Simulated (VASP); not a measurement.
# ScGa2N3 in VASP: a series of runs

Runs on ScGa2N3. Level: PBE. Tasks: single point.

Everything below comes from runs of VASP 6.6.1. Logs are shortened: lines on timing, memory, paths and dates and some standing lists are left out, and cuts for length are marked.

### 1 The cell of the first run

Symmetry: Cmc2_1, No. 36, orthorhombic system. Conventional cell: a = 9.744 Å, b = 5.641 Å, c = 5.016 Å, α = 90.00°, β = 90.00°, γ = 90.00°. Sc (site symmetry m) has 4 N at 2.04 to 2.09 Å within 2.7 Å. Ga (site symmetry 1) has 4 N at 1.90 to 1.93 Å within 2.5 Å. N (site symmetry 1) has 3 Ga at 1.90 to 1.92 Å and 1 Sc at 2.04 Å within 2.5 Å. Within 2.6 Å of N (site symmetry m) lie 2 Ga at 1.93 Å and 2 Sc at 2.05 to 2.09 Å.

### 2 Single point, PBE (11.49 Å³/atom)

INCAR reads:

```
SYSTEM = ScGa2N3
PREC = Accurate
ENCUT = 520
EDIFF = 1E-6
ISMEAR = 0
SIGMA = 0.02
LREAL = .FALSE.
LASPH = .TRUE.
NELM = 80
ALGO = Normal
ISIF = 2
LWAVE = .FALSE.
LCHARG = .FALSE.
GGA = PE
NBANDS = 64
```

KPOINTS reads:

```
Automatic mesh
0
G
  6 6 4
  0 0 0
```

POSCAR reads:

```
ScGa2N3
1.0
    4.8718129663     -2.8202549824      0.0000000000
    4.8718129663      2.8202549824      0.0000000000
    0.0000000000      0.0000000000      5.0160894832
Sc Ga N
2 4 6
Direct
    0.1763098109      0.8236901891      0.5124244515
    0.8236901891      0.1763098109      0.0124244515
    0.5023762137      0.8368416892      0.9997325538
    0.4976237863      0.1631583108      0.4997325538
    0.1631583108      0.4976237863      0.9997325538
    0.8368416892      0.5023762137      0.4997325538
    0.5236398138      0.8298113996      0.6184024998
    0.1701886004      0.4763601862      0.6184024998
    0.8203384396      0.1796615604      0.5963054412
    0.4763601862      0.1701886004      0.1184024998
    0.8298113996      0.5236398138      0.1184024998
    0.1796615604      0.8203384396      0.0963054412
```

Potentials or basis: VASP PAW PBE potentials, release 64 (Sc_sv, Ga_d, N).

Command:

```console
$ cat potpaw_PBE.64/Sc_sv/POTCAR potpaw_PBE.64/Ga_d/POTCAR potpaw_PBE.64/N/POTCAR > POTCAR
$ mpirun -np 1 vasp_std > vasp.out
```

OUTCAR:

```text
SYSTEM = ScGa2N3
   PREC = Accurate
   ENCUT = 520
   EDIFF = 1E-6
   ISMEAR = 0
   LREAL = .FALSE.
   LASPH = .TRUE.
   NELM = 80
   ISIF = 2
   GGA = PE

 ion  position               nearest neighbor table
   1  0.176  0.824  0.512-   7 2.04   8 2.04   9 2.05  12 2.09   3 3.08   5 3.08   2 3.20   2 3.20

   2  0.824  0.176  0.012-  10 2.04  11 2.04  12 2.05   9 2.09   4 3.08   6 3.08   1 3.20   1 3.20

   3  0.502  0.837  1.000-  10 1.90  11 1.90   7 1.92  12 1.93   1 3.08
   4  0.498  0.163  0.500-   7 1.90   8 1.90  10 1.92   9 1.93   2 3.08
   5  0.163  0.498  1.000-  11 1.90  10 1.90   8 1.92  12 1.93   1 3.08
   6  0.837  0.502  0.500-   8 1.90   7 1.90  11 1.92   9 1.93   2 3.08
   7  0.524  0.830  0.618-   4 1.90   6 1.90   3 1.92   1 2.04
   8  0.170  0.476  0.618-   6 1.90   4 1.90   5 1.92   1 2.04
   9  0.820  0.180  0.596-   4 1.93   6 1.93   1 2.05   2 2.09
  10  0.476  0.170  0.118-   3 1.90   5 1.90   4 1.92   2 2.04
  11  0.830  0.524  0.118-   5 1.90   3 1.90   6 1.92   2 2.04
  12  0.180  0.820  0.096-   3 1.93   5 1.93   2 2.05   1 2.09

  LATTYP: Found a base centered orthorhombic cell.
 ALAT       =     5.6405099648
 B/A-ratio  =     1.7274370568
 C/A-ratio  =     0.8892971583

  Lattice vectors:

 A1 = (  -4.8718129663,  -2.8202549824,   0.0000000000)
 A2 = (   4.8718129663,  -2.8202549824,   0.0000000000)
 A3 = (   0.0000000000,   0.0000000000,   5.0160894832)

Analysis of symmetry for initial positions (statically):
=====================================================================
 Subroutine PRICEL returns:
 Original cell was already a primitive cell.

 Routine SETGRP: Setting up the symmetry group for a
 base centered orthorhombic supercell.

 Subroutine GETGRP returns: Found  4 space group operations
 (whereof  2 operations were pure point group operations)
 out of a pool of  8 trial point group operations.

The static configuration has the point symmetry C_1h.
 The point group associated with its full space group is C_2v.

Analysis of symmetry for dynamics (positions and initial velocities):
=====================================================================
 Subroutine PRICEL returns:
 Original cell was already a primitive cell.

 Routine SETGRP: Setting up the symmetry group for a
 base centered orthorhombic supercell.

 Subroutine GETGRP returns: Found  4 space group operations
 (whereof  2 operations were pure point group operations)
 out of a pool of  8 trial point group operations.

The dynamic configuration has the point symmetry C_1h.
 The point group associated with its full space group is C_2v.

 Subroutine INISYM returns: Found  4 space group operations
 (whereof  2 operations are pure point group operations),
 and found     1 'primitive' translations

----------------------------------------------------------------------------------------

                                     Primitive cell

  volume of cell :     137.8397

  direct lattice vectors                    reciprocal lattice vectors
     4.871812966 -2.820254982  0.000000000     0.102631198 -0.177288934  0.000000000
     4.871812966  2.820254982  0.000000000     0.102631198  0.177288934  0.000000000
     0.000000000  0.000000000  5.016089483     0.000000000  0.000000000  0.199358485

  length of vectors
     5.629245042  5.629245042  5.016089483     0.204852457  0.204852457  0.199358485

  position of ions in fractional coordinates (direct lattice)
     0.176309811  0.823690189  0.512424452
     0.823690189  0.176309811  0.012424452
     0.502376214  0.836841689  0.999732554
     0.497623786  0.163158311  0.499732554
     0.163158311  0.497623786  0.999732554
     0.836841689  0.502376214  0.499732554
     0.523639814  0.829811400  0.618402500
     0.170188600  0.476360186  0.618402500
     0.820338440  0.179661560  0.596305441
     0.476360186  0.170188600  0.118402500
     0.829811400  0.523639814  0.118402500
     0.179661560  0.820338440  0.096305441

  ion indices of the primitive-cell ions
   primitive index   ion index
                 1           1
                 2           2
                 3           3
                 4           4
                 5           5
                 6           6
                 7           7
                 8           8
                 9           9
                10          10
                11          11
                12          12

----------------------------------------------------------------------------------------

 KPOINTS: Automatic mesh

Automatic generation of k-mesh.
 Grid dimensions read from file:
 generate k-points for:    6    6    4

 Generating k-lattice:

  Cartesian coordinates                     Fractional coordinates (reciprocal lattice)
     0.017105200 -0.029548156  0.000000000     0.166666667  0.000000000  0.000000000
     0.017105200  0.029548156  0.000000000     0.000000000  0.166666667  0.000000000
     0.000000000  0.000000000  0.049839621     0.000000000  0.000000000  0.250000000

  Length of vectors
     0.034142076  0.034142076  0.049839621

  Shift w.r.t. Gamma in fractional coordinates (k-lattice)
     0.000000000  0.000000000  0.000000000

 Subroutine IBZKPT returns following result:
 ===========================================

 Found     39 irreducible k-points:

 Following reciprocal coordinates:
            Coordinates               Weight
  0.000000  0.000000  0.000000      1.000000
  0.166667  0.000000  0.000000      4.000000
  0.333333  0.000000  0.000000      4.000000
  0.500000 -0.000000  0.000000      2.000000
  0.166667  0.166667  0.000000      2.000000
  0.333333  0.166667  0.000000      4.000000
[... 16 lines left out ...]
  0.333333  0.333333  0.250000      4.000000
  0.500000  0.333333  0.250000      8.000000
 [... further k-points ...]
   k-points           NKPTS =     39   k-points in BZ     NKDIM =     39   number of bands    NBANDS=     64
   number of dos      NEDOS =    301   number of ions     NIONS =     12
   total plane-waves  NPLWV =  70560
   dimension x,y,z NGX =    42 NGY =   42 NGZ =   40
   dimension x,y,z NGXF=    84 NGYF=   84 NGZF=   80
   ions per type =               2   4   6
   NGX,Y,Z   is equivalent  to a cutoff of  12.40, 12.40, 13.26 a.u.
   NGXF,Y,Z  is equivalent  to a cutoff of  24.81, 24.81, 26.51 a.u.
 SYSTEM =  ScGa2N3
   PREC   = accura    normal or accurate (medium, high low for compatibility)
   ISTART =      0    job   : 0-new  1-cont  2-samecut
   ICHARG =      2    charge: 1-file 2-atom 10-const
   ISPIN  =      1    spin polarized calculation?
   LNONCOLLINEAR =      F non collinear calculations
   LSORBIT =      F    spin-orbit coupling
   LASPH  =      T    aspherical Exc in radial PAW
   ENCUT  =  520.0 eV  38.22 Ry    6.18 a.u.  10.47 10.47  9.33*2*pi/ulx,y,z
   NELM   =     80;   NELMIN=  2; NELMDL= -5     # of ELM steps
   EDIFF  = 0.1E-05   stopping-criterion for ELM
   LREAL  =      F    real-space projection
   EDIFFG = 0.1E-04   stopping-criterion for IOM
   NSW    =      0    number of steps for IOM
   IBRION =     -1    ionic relax: 0-MD 1-quasi-New 2-CG
   NFREE  =      0    steps in history (QN), initial steepest desc. (CG)
   ISIF   =      2    stress and relaxation
   ISYM   =      2    0-nonsym 1-usesym 2-fastsym
   POTIM  = 0.5000    time-step for ionic-motion
   TEBEG  =    0.0;   TEEND  =   0.0 temperature during run
   PSTRESS=    0.0 pullay stress
   NELECT =     104.0000    total number of electrons
   NUPDOWN=      -1.0000    fix difference up-down
   EMIN   =  10.00;   EMAX   =-10.00  energy-range for DOS
   EFERMI =   0.00;   METHOD = LEGACY
   ISMEAR =     0;   SIGMA  =   0.02  broadening in eV -4-tet -1-fermi 0-gaus
   EFERMI_NEDOS =   21; number of points for ismear=-14 and -15
   IALGO  =     38    algorithm
   IMIX   =      4    mixing-type and parameters
     AMIX     =   0.40;   BMIX     =  1.00
     AMIX_MAG =   1.60;   BMIX_MAG =  1.00
  volume/ion in A,a.u.               =      11.49        77.52
  Fermi-wavevector in a.u.,A,eV,Ry     =   1.490371  2.816394 30.221357  2.221207
  Thomas-Fermi vector in A             =   2.603162
   LORBIT       =      0    0 simple, 1 ext, 2 COOP (PROOUT), +10 PAW based schemes
   GGA     = PE    functional components
   LHFCALC =     F    Hartree Fock is set to
   AEXX    =    0.0000 exact exchange contribution
   IVDW    =     0    specifies the selected vdW correction
   LEPSILON=     F    determine dielectric tensor
   LRPA    =     F    only Hartree local field effects (RPA)
 non-spin polarized calculation
 Gauss-broadening in eV      SIGMA  =   0.02
  energy-cutoff  :      520.00
  volume of cell :      137.84
 maximum number of plane-waves:      3754
 NGX is ok and might be reduce to    42
   NGX = 21   NGY = 21   NGZ = 19

 number of electron     104.0000015 magnetization

 Free energy of the ion-electron system (eV)
  ---------------------------------------------------
  ext. energy  EPLUGINS =         0.00000000
  ---------------------------------------------------
  free energy    TOTEN  =       -83.30342257 eV

  energy without entropy =      -83.30342257  energy(sigma->0) =      -83.30342257

 E-fermi :   5.1165     XC(G=0): -11.5965

 val. band max:        4.8784249712   @ k =   0.0000   0.0000   0.0000
 cond. band min:       8.1644726736   @ k =   0.0000   0.0000   0.0000
 fundamental gap:      3.2860477024
 Fermi energy:         5.1164695435

 k-point     1 :       0.0000    0.0000    0.0000
  band No.  band energies     occupation
      1     -42.2539      2.00000
      2     -42.2219      2.00000
      3     -21.1398      2.00000
      4     -21.0850      2.00000
      5     -21.0544      2.00000
      6     -21.0214      2.00000
[... 56 lines left out ...]
     63      11.1373      0.00000
     64      11.3619      0.00000

 k-point     2 :       0.1667    0.0000    0.0000
  band No.  band energies     occupation
      1     -42.2538      2.00000
      2     -42.2220      2.00000
      3     -21.1391      2.00000
      4     -21.0837      2.00000
      5     -21.0545      2.00000
      6     -21.0220      2.00000
[... 56 lines left out ...]
     63      11.3089      0.00000
     64      11.4504      0.00000

 k-point     3 :       0.3333    0.0000    0.0000
  band No.  band energies     occupation
      1     -42.2535      2.00000
      2     -42.2222      2.00000
      3     -21.1377      2.00000
      4     -21.0810      2.00000
      5     -21.0547      2.00000
      6     -21.0233      2.00000
[... 1396 lines left out ...]
     63      11.4725      0.00000
     64      11.9646      0.00000

 k-point    24 :       0.5000    0.3333    0.2500
  band No.  band energies     occupation
      1     -42.2490      2.00000
      2     -42.2266      2.00000
      3     -21.1506      2.00000
      4     -21.1095      2.00000
      5     -21.0544      2.00000
      6     -21.0265      2.00000
[... 56 lines left out ...]
     63      11.4896      0.00000
     64      12.1797      0.00000

 [... further k-points ...]
[... 5 lines left out ...]
  --------------------------------------------------------------------------------------
  -------------------------------------------------------------------------------------
  Total       15.7473142     15.7143550     15.6924233      0.0000000      0.0000000      0.0000000
  in kB      183.0386581    182.6555570    182.4006346      0.0000000      0.0000000      0.0000000
  external PRESSURE =     182.6982832 kB  Pullay stress =       0.0000000 kB

 VOLUME and BASIS-vectors are now :
 -----------------------------------------------------------------------------
  energy-cutoff  :      520.00
  volume of cell :      137.84
      direct lattice vectors                 reciprocal lattice vectors
     4.871812966 -2.820254982  0.000000000     0.102631198 -0.177288934  0.000000000
     4.871812966  2.820254982  0.000000000     0.102631198  0.177288934  0.000000000
     0.000000000  0.000000000  5.016089483     0.000000000  0.000000000  0.199358485

 POSITION                                       TOTAL-FORCE (eV/Angst)
 -----------------------------------------------------------------------------------
      4.87181      1.82578      2.57037        -0.000000      0.000600      0.002562
      4.87181     -1.82578      0.06232        -0.000000     -0.000600      0.002562
      6.52442      0.94328      5.01475         0.006670     -0.003671     -0.000205
      3.21921     -0.94328      2.50670        -0.006670      0.003671     -0.000205
      3.21921      0.94328      5.01475        -0.006670     -0.003671     -0.000205
      6.52442     -0.94328      2.50670         0.006670      0.003671     -0.000205
      6.59376      0.86348      3.10196         0.055302     -0.031233      0.015484
      3.14986      0.86348      3.10196        -0.055302     -0.031233      0.015484
      4.87181     -1.80687      2.99112        -0.000000      0.056766     -0.033119
      3.14986     -0.86348      0.59392        -0.055302      0.031233      0.015484
      6.59376     -0.86348      0.59392         0.055302      0.031233      0.015484
      4.87181      1.80687      0.48308        -0.000000     -0.056766     -0.033119
 -----------------------------------------------------------------------------------
    total drift:                                0.000000      0.000000      0.000197

  FREE ENERGIE OF THE ION-ELECTRON SYSTEM (eV)
  ---------------------------------------------------
  free  energy   TOTEN  =       -83.3034225663 eV

  energy  without entropy=      -83.3034225663  energy(sigma->0) =      -83.30342257
```

It took 5.6 min on 1 thread of AMD EPYC 9R45 (Zen 5), shared host; peak memory 0.4 GiB.

Results:

- Free energy: -83.3034 eV
- Pressure: 18.3 GPa
- Largest force: 0.066 eV/Å
- Band gap on the k mesh: 3.29 eV

Forces on the atoms (eV/Å):
```
Sc   0.000  0.001  0.003
Sc   0.000 -0.001  0.003
Ga   0.007 -0.004  0.000
Ga  -0.007  0.004  0.000
Ga  -0.007 -0.004  0.000
Ga   0.007  0.004  0.000
N    0.055 -0.031  0.015
N   -0.055 -0.031  0.015
N    0.000  0.057 -0.033
N   -0.055  0.031  0.015
N    0.055  0.031  0.015
N    0.000 -0.057 -0.033
```

Levels at points of the mesh, in eV from the valence-band top:
```tsv
k point	band 49	band 50	band 51	band 52	band 53	band 54	band 55	band 56
(0.00, 0.00, 0.00)	-0.90	-0.54	-0.54	0.00	3.29	3.43	3.69	4.81
(0.50, 0.00, 0.00)	-0.82	-0.68	-0.20	-0.10	3.64	3.96	4.01	4.61
(0.50, 0.50, 0.00)	-0.92	-0.57	-0.18	-0.08	3.66	3.89	4.63	4.69
(0.00, 0.00, 0.50)	-0.67	-0.67	-0.64	-0.64	4.63	4.63	4.76	4.76
(0.50, 0.00, 0.50)	-0.79	-0.79	-0.45	-0.45	4.17	4.17	4.72	4.72
(0.50, 0.50, 0.50)	-0.72	-0.72	-0.52	-0.52	3.94	3.94	4.95	4.95
```

Caveat: the cell stands under pressure.

### 3 Single point, PBE

This run uses another cell than the first one, of 12.62 Å³/atom.

INCAR reads:

```
ALGO = Normal
EDIFF = 1E-6
ENCUT = 520
GGA = PE
ISIF = 2
ISMEAR = 0
LASPH = True
LCHARG = False
LREAL = False
LWAVE = False
NBANDS = 64
NELM = 60
PREC = Accurate
SIGMA = 0.1
```

KPOINTS reads:

```
k-points
0
Gamma
  4 4 4
```

POSCAR reads:

```
ScGa2N3
1.0
   -0.0024441978      0.0046292538     -5.2436024782
    0.0036634795      5.7760410574     -0.0051337391
    4.9997050343     -2.8849041065      0.0047977599
Sc Ga N
2 4 6
Direct
    0.4945827706      0.8248994158      0.9999546534
    0.9943811968      0.1750293034      1.0001409714
    0.0019126727      0.8356355468      0.3397057765
    0.5019167981      0.1642944122      0.6603927883
    0.0019528750      0.4959550225      0.6604460378
    0.5018859924      0.5039382287      0.3395944429
    0.3781340214      0.8315641074      0.3518295700
    0.3781794661      0.4797466593      0.6483124631
    0.4003881369      0.1798603121      1.0001089115
    0.8781387016      0.1685537736      0.6481301246
    0.8780911904      0.5203842591      0.3516116433
    0.9004361777      0.8201389594      0.9997726170
```

Potentials or basis: VASP PAW PBE potentials, release 64 (Sc_sv, Ga_d, N).

Command:

```console
$ cat potpaw_PBE.64/Sc_sv/POTCAR potpaw_PBE.64/Ga_d/POTCAR potpaw_PBE.64/N/POTCAR > POTCAR
$ mpirun -np 1 vasp_std > vasp.out
```

Wall time 6.5 min (1 thread of AMD EPYC 9R45 (Zen 5), shared host); peak memory 0.42 GiB.

Results (log left out):

```
Free energy            : -84.0448 eV
Pressure               : 0.3 GPa
Largest force          : 0.055 eV/Å
Band gap on the k mesh : 2.92 eV (least direct gap 2.95 eV)
```

Forces in eV/Å, atoms in the order of the input:
```
Sc  -0.002 -0.002  0.026
Sc   0.002  0.001  0.024
Ga   0.002  0.008 -0.014
Ga  -0.004 -0.008 -0.010
Ga  -0.003  0.012 -0.013
Ga   0.003 -0.009 -0.013
N    0.041 -0.023  0.014
N   -0.040 -0.025  0.015
N    0.000  0.049 -0.026
N   -0.040  0.023  0.011
N    0.040  0.024  0.012
N    0.000 -0.049 -0.027
```

Stress tensor (GPa, compression positive):
```
 0.36 -0.08 -0.06
-0.08  0.30  0.15
-0.06  0.15  0.34
```

Levels at points of the mesh, in eV from the valence-band top:
| k point | band 48 | band 49 | band 50 | band 51 | band 52 | band 53 | band 54 | band 55 | band 56 | band 57 |
| --- | --- | --- | --- | --- | --- | --- | --- | --- | --- | --- |
| (0.00, 0.00, 0.00) | -0.69 | -0.67 | -0.35 | -0.34 | -0.02 | 2.92 | 3.44 | 3.82 | 4.66 | 4.74 |
| (0.50, 0.00, 0.00) | -0.62 | -0.48 | -0.48 | -0.44 | -0.44 | 4.44 | 4.44 | 4.64 | 4.65 | 4.87 |
| (0.00, 0.50, 0.00) | -0.72 | -0.62 | -0.56 | -0.13 | -0.03 | 3.56 | 3.87 | 3.97 | 4.51 | 4.83 |
| (0.50, 0.50, 0.00) | -1.01 | -0.61 | -0.60 | -0.32 | -0.32 | 4.07 | 4.07 | 4.49 | 4.49 | 4.71 |
| (0.00, 0.00, 0.50) | -0.77 | -0.73 | -0.48 | -0.12 | 0.00 | 3.61 | 3.85 | 4.49 | 4.54 | 4.58 |
| (0.50, 0.00, 0.50) | -1.03 | -0.59 | -0.58 | -0.40 | -0.39 | 3.87 | 3.87 | 4.71 | 4.71 | 4.92 |
| (0.00, 0.50, 0.50) | -0.72 | -0.62 | -0.56 | -0.13 | -0.03 | 3.57 | 3.87 | 3.97 | 4.51 | 4.84 |
| (0.50, 0.50, 0.50) | -1.01 | -0.61 | -0.60 | -0.32 | -0.32 | 4.07 | 4.08 | 4.49 | 4.49 | 4.71 |

A k mesh can miss the band edges.

(Continued in part 2 of 2.)
